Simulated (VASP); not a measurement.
# MgCdS2 (R-3m) in VASP: single point with PBE

Aim: the single point of MgCdS2 with PBE.

All numbers are computed with VASP 6.6.1; they aren't measurements. Logs are shortened: lines on timing, memory, paths and dates and some standing lists are left out, and cuts for length are marked.

**1. The cell of the first run**

It takes space group R-3m (No. 166, trigonal). The conventional cell has a = 3.774 Å, b = 3.774 Å, c = 18.505 Å, α = 90.00°, β = 90.00°, γ = 120.00°. Within 3.5 Å of Mg (site symmetry -3m) lie 6 S at 2.63 Å. Within 3.6 Å of Cd (site symmetry -3m) lie 6 S at 2.71 Å. S (site symmetry 3m) has 3 Mg at 2.63 Å and 3 Cd at 2.71 Å within 3.5 Å.

**2. Single point, PBE**

INCAR reads:

```
SYSTEM = MgCdS2
  PREC = Accurate
  ENCUT = 600
  EDIFF = 1E-6
  ISMEAR = 0
  SIGMA = 0.01
  LREAL = .FALSE.
  LASPH = .TRUE.
  NELM = 120
  ALGO = Normal
  ISIF = 2
  LWAVE = .FALSE.
  LCHARG = .FALSE.
  GGA = PE
  NBANDS = 21
  GGA_COMPAT = .FALSE.
```

KPOINTS reads:

```
Automatic mesh
0
G
  4 4 4
  0 0 0
```

POSCAR reads:

```
MgCdS2
1.0
    1.8867760226      1.0893306445      6.1682546541
   -1.8867760226      1.0893306445      6.1682546541
    0.0000000000     -2.1786612891      6.1682546541
Mg Cd S
1 1 2
Direct
    1.0000000000      0.0000000000      0.0000000000
    0.5000000000      0.5000000000      0.5000000000
    0.2541074848      0.2541074848      0.2541074848
    0.7458925152      0.7458925152      0.7458925152
```

Potentials or basis: VASP PAW PBE potentials, release 64 (Mg, Cd, S).

On the command line:

```console
> cat potpaw_PBE.64/Mg/POTCAR potpaw_PBE.64/Cd/POTCAR potpaw_PBE.64/S/POTCAR > POTCAR
> mpirun -np 1 vasp_std > vasp.out
```

OUTCAR:

```text
SYSTEM = MgCdS2
   PREC = Accurate
   ENCUT = 600
   EDIFF = 1E-6
   ISMEAR = 0
   LREAL = .FALSE.
   LASPH = .TRUE.
   NELM = 120
   ISIF = 2
   GGA = PE

 ion  position               nearest neighbor table
   1  0.000  0.000  0.000-   4 2.63   3 2.63   4 2.63   4 2.63   3 2.63   3 2.63
   2  0.500  0.500  0.500-   3 2.71   4 2.71   3 2.71   3 2.71   4 2.71   4 2.71
   3  0.254  0.254  0.254-   1 2.63   1 2.63   1 2.63   2 2.71   2 2.71   2 2.71
   4  0.746  0.746  0.746-   1 2.63   1 2.63   1 2.63   2 2.71   2 2.71   2 2.71

  LATTYP: Found a trigonal (rhomboedric) cell.
 ALAT       =     6.5417070013
 COS(alpha) =     0.8336248286

  Lattice vectors:

 A1 = (   1.8867760226,   1.0893306445,   6.1682546541)
 A2 = (  -1.8867760226,   1.0893306445,   6.1682546541)
 A3 = (   0.0000000000,  -2.1786612891,   6.1682546541)

Analysis of symmetry for initial positions (statically):
=====================================================================
 Subroutine PRICEL returns:
 Original cell was already a primitive cell.

 Routine SETGRP: Setting up the symmetry group for a
 trigonal (rhombohedral) supercell.

 Subroutine GETGRP returns: Found 12 space group operations
 (whereof 12 operations were pure point group operations)
 out of a pool of 12 trial point group operations.

The static configuration has the point symmetry D_3d.

Analysis of symmetry for dynamics (positions and initial velocities):
=====================================================================
 Subroutine PRICEL returns:
 Original cell was already a primitive cell.

 Routine SETGRP: Setting up the symmetry group for a
 trigonal (rhombohedral) supercell.

 Subroutine GETGRP returns: Found 12 space group operations
 (whereof 12 operations were pure point group operations)
 out of a pool of 12 trial point group operations.

The dynamic configuration has the point symmetry D_3d.

 Subroutine INISYM returns: Found 12 space group operations
 (whereof 12 operations are pure point group operations),
 and found     1 'primitive' translations

----------------------------------------------------------------------------------------

                                     Primitive cell

  volume of cell :      76.0665

  direct lattice vectors                    reciprocal lattice vectors
     1.886776023  1.089330644  6.168254654     0.265002308  0.152999154  0.054040138
    -1.886776023  1.089330644  6.168254654    -0.265002308  0.152999154  0.054040138
     0.000000000 -2.178661289  6.168254654     0.000000000 -0.305998307  0.054040138

  length of vectors
     6.541707001  6.541707001  6.541707001     0.310733488  0.310733488  0.310733488

  position of ions in fractional coordinates (direct lattice)
     0.000000000  0.000000000  0.000000000
     0.500000000  0.500000000  0.500000000
     0.254107485  0.254107485  0.254107485
     0.745892515  0.745892515  0.745892515

  ion indices of the primitive-cell ions
   primitive index   ion index
                 1           1
                 2           2
                 3           3
                 4           4

----------------------------------------------------------------------------------------

 KPOINTS: Automatic mesh

Automatic generation of k-mesh.
 Grid dimensions read from file:
 generate k-points for:    4    4    4

 Generating k-lattice:

  Cartesian coordinates                     Fractional coordinates (reciprocal lattice)
     0.066250577  0.038249788  0.013510035     0.250000000 -0.000000000 -0.000000000
    -0.066250577  0.038249788  0.013510035    -0.000000000  0.250000000 -0.000000000
     0.000000000 -0.076499577  0.013510035     0.000000000  0.000000000  0.250000000

  Length of vectors
     0.077683372  0.077683372  0.077683372

  Shift w.r.t. Gamma in fractional coordinates (k-lattice)
     0.000000000  0.000000000  0.000000000

 Subroutine IBZKPT returns following result:
 ===========================================

 Found     13 irreducible k-points:

 Following reciprocal coordinates:
            Coordinates               Weight
  0.000000  0.000000  0.000000      1.000000
  0.250000  0.000000 -0.000000      6.000000
  0.500000  0.000000 -0.000000      3.000000
  0.250000  0.250000 -0.000000      6.000000
  0.500000  0.250000  0.000000     12.000000
 -0.250000  0.250000  0.000000      6.000000
  0.500000  0.500000 -0.000000      3.000000
  0.250000  0.250000  0.250000      2.000000
  0.500000  0.250000  0.250000      6.000000
 -0.250000  0.250000  0.250000      6.000000
  0.500000  0.500000  0.250000      6.000000
 -0.250000  0.500000  0.250000      6.000000
  0.500000  0.500000  0.500000      1.000000
   k-points           NKPTS =     13   k-points in BZ     NKDIM =     13   number of bands    NBANDS=     21
   number of dos      NEDOS =    301   number of ions     NIONS =      4
   total plane-waves  NPLWV = 157464
   dimension x,y,z NGX =    54 NGY =   54 NGZ =   54
   dimension x,y,z NGXF=   108 NGYF=  108 NGZF=  108
   ions per type =               1   1   2
   NGX,Y,Z   is equivalent  to a cutoff of  13.72, 13.72, 13.72 a.u.
   NGXF,Y,Z  is equivalent  to a cutoff of  27.45, 27.45, 27.45 a.u.
 SYSTEM =  MgCdS2
   PREC   = accura    normal or accurate (medium, high low for compatibility)
   ISTART =      0    job   : 0-new  1-cont  2-samecut
   ICHARG =      2    charge: 1-file 2-atom 10-const
   ISPIN  =      1    spin polarized calculation?
   LNONCOLLINEAR =      F non collinear calculations
   LSORBIT =      F    spin-orbit coupling
   LASPH  =      T    aspherical Exc in radial PAW
   ENCUT  =  600.0 eV  44.10 Ry    6.64 a.u.  13.07 13.07 13.07*2*pi/ulx,y,z
   NELM   =    120;   NELMIN=  2; NELMDL= -5     # of ELM steps
   EDIFF  = 0.1E-05   stopping-criterion for ELM
   LREAL  =      F    real-space projection
   EDIFFG = 0.1E-04   stopping-criterion for IOM
   NSW    =      0    number of steps for IOM
   IBRION =     -1    ionic relax: 0-MD 1-quasi-New 2-CG
   NFREE  =      0    steps in history (QN), initial steepest desc. (CG)
   ISIF   =      2    stress and relaxation
   ISYM   =      2    0-nonsym 1-usesym 2-fastsym
   POTIM  = 0.5000    time-step for ionic-motion
   TEBEG  =    0.0;   TEEND  =   0.0 temperature during run
   PSTRESS=    0.0 pullay stress
   NELECT =      26.0000    total number of electrons
   NUPDOWN=      -1.0000    fix difference up-down
   EMIN   =  10.00;   EMAX   =-10.00  energy-range for DOS
   EFERMI =   0.00;   METHOD = LEGACY
   ISMEAR =     0;   SIGMA  =   0.01  broadening in eV -4-tet -1-fermi 0-gaus
   EFERMI_NEDOS =   21; number of points for ismear=-14 and -15
   IALGO  =     38    algorithm
   IMIX   =      4    mixing-type and parameters
     AMIX     =   0.40;   BMIX     =  1.00
     AMIX_MAG =   1.60;   BMIX_MAG =  1.00
  volume/ion in A,a.u.               =      19.02       128.33
  Fermi-wavevector in a.u.,A,eV,Ry     =   1.144638  2.163052 17.826294  1.310196
  Thomas-Fermi vector in A             =   2.281329
   LORBIT       =      0    0 simple, 1 ext, 2 COOP (PROOUT), +10 PAW based schemes
   GGA     = PE    functional components
   LHFCALC =     F    Hartree Fock is set to
   AEXX    =    0.0000 exact exchange contribution
   IVDW    =     0    specifies the selected vdW correction
   LEPSILON=     F    determine dielectric tensor
   LRPA    =     F    only Hartree local field effects (RPA)
 non-spin polarized calculation
 Gauss-broadening in eV      SIGMA  =   0.01
  energy-cutoff  :      600.00
  volume of cell :       76.07
 maximum number of plane-waves:      2574
 NGX is ok and might be reduce to    54
   NGX = 27   NGY = 27   NGZ = 27

 number of electron      25.9999998 magnetization

 Free energy of the ion-electron system (eV)
  ---------------------------------------------------
  ext. energy  EPLUGINS =         0.00000000
  ---------------------------------------------------
  free energy    TOTEN  =       -14.23551454 eV

  energy without entropy =      -14.23551454  energy(sigma->0) =      -14.23551454

 E-fermi :   3.3960     XC(G=0): -10.0735

 val. band max:        3.2949208759   @ k =   0.5000   0.5000   0.5000
 cond. band min:       4.6795170257   @ k =   0.5000   0.5000  -0.0000
 fundamental gap:      1.3845961498
 Fermi energy:         3.3960282601

 k-point     1 :       0.0000    0.0000    0.0000
  band No.  band energies     occupation
      1      -9.4150      2.00000
      2      -8.1789      2.00000
      3      -4.3496      2.00000
      4      -4.3496      2.00000
      5      -4.3469      2.00000
      6      -4.0828      2.00000
[... 13 lines left out ...]
     20      11.7991      0.00000
     21      12.5986      0.00000

 k-point     2 :       0.2500    0.0000   -0.0000
  band No.  band energies     occupation
      1      -8.9385      2.00000
      2      -8.1163      2.00000
      3      -4.3201      2.00000
      4      -4.2849      2.00000
      5      -4.1635      2.00000
      6      -4.0540      2.00000
[... 13 lines left out ...]
     20      12.0285      0.00000
     21      12.1297      0.00000

 k-point     3 :       0.5000    0.0000   -0.0000
  band No.  band energies     occupation
      1      -8.3545      2.00000
      2      -8.0125      2.00000
      3      -4.3367      2.00000
      4      -4.2946      2.00000
      5      -4.1944      2.00000
      6      -3.9317      2.00000
[... 13 lines left out ...]
     20      12.3510      0.00000
     21      12.3785      0.00000
[... 193 lines left out ...]
 k-point    12 :      -0.2500    0.5000    0.2500
  band No.  band energies     occupation
      1      -8.2838      2.00000
      2      -8.0952      2.00000
      3      -4.2364      2.00000
      4      -4.2343      2.00000
      5      -4.1068      2.00000
      6      -4.0280      2.00000
[... 13 lines left out ...]
     20      12.0632      0.00000
     21      12.1504      0.00000

 k-point    13 :       0.5000    0.5000    0.5000
  band No.  band energies     occupation
      1      -8.9175      2.00000
      2      -8.8477      2.00000
      3      -4.3468      2.00000
      4      -4.3468      2.00000
      5      -4.2802      2.00000
      6      -4.0822      2.00000
[... 13 lines left out ...]
     20      11.3180      0.00000
     21      11.5385      0.00000

------------------------ aborting loop because EDIFF is reached ----------------------------------------

  FORCE on cell =-STRESS in cart. coord.  units (eV):
  Direction    XX          YY          ZZ          XY          YZ          ZX
  --------------------------------------------------------------------------------------
  -------------------------------------------------------------------------------------
  Total        0.8779267      0.8779267      0.6317300      0.0000000     -0.0000000      0.0000000
  in kB       18.4916308     18.4916308     13.3060285      0.0000000     -0.0000000      0.0000000
  external PRESSURE =      16.7630967 kB  Pullay stress =       0.0000000 kB

 VOLUME and BASIS-vectors are now :
 -----------------------------------------------------------------------------
  energy-cutoff  :      600.00
  volume of cell :       76.07
      direct lattice vectors                 reciprocal lattice vectors
     1.886776023  1.089330644  6.168254654     0.265002308  0.152999154  0.054040138
    -1.886776023  1.089330644  6.168254654    -0.265002308  0.152999154  0.054040138
     0.000000000 -2.178661289  6.168254654     0.000000000 -0.305998307  0.054040138

 POSITION                                       TOTAL-FORCE (eV/Angst)
 -----------------------------------------------------------------------------------
      0.00000      0.00000      0.00000        -0.000000      0.000000      0.000000
      0.00000     -0.00000      9.25238         0.000000      0.000000      0.000000
      0.00000     -0.00000      4.70220        -0.000000     -0.000000      0.126426
      0.00000     -0.00000     13.80256        -0.000000      0.000000     -0.126426
 -----------------------------------------------------------------------------------
    total drift:                               -0.000000     -0.000000      0.000000

  FREE ENERGIE OF THE ION-ELECTRON SYSTEM (eV)
  ---------------------------------------------------
  free  energy   TOTEN  =       -14.2355145390 eV

  energy  without entropy=      -14.2355145390  energy(sigma->0) =      -14.23551454
```

It took 1.7 min on 1 thread of Intel Xeon 8481C, shared host; peak memory 0.4 GiB.

What came out:

| Item | Value |
| --- | --- |
| Free energy | -14.2355 eV |
| Pressure | 1.7 GPa |
| Largest force | 0.126 eV/Å |
| Band gap on the k mesh | 1.38 eV (least direct gap 1.57 eV) |

Forces in eV/Å, atoms in the order of the input:
```
Mg   0.000  0.000  0.000
Cd   0.000  0.000  0.000
S    0.000  0.000  0.126
S    0.000  0.000 -0.126
```

Stress tensor (GPa, compression positive):
```
1.85 0.00 0.00
0.00 1.85 0.00
0.00 0.00 1.33
```

Caveat: the k points lie up to 0.49 Å⁻¹ apart. A k mesh can miss the band edges.
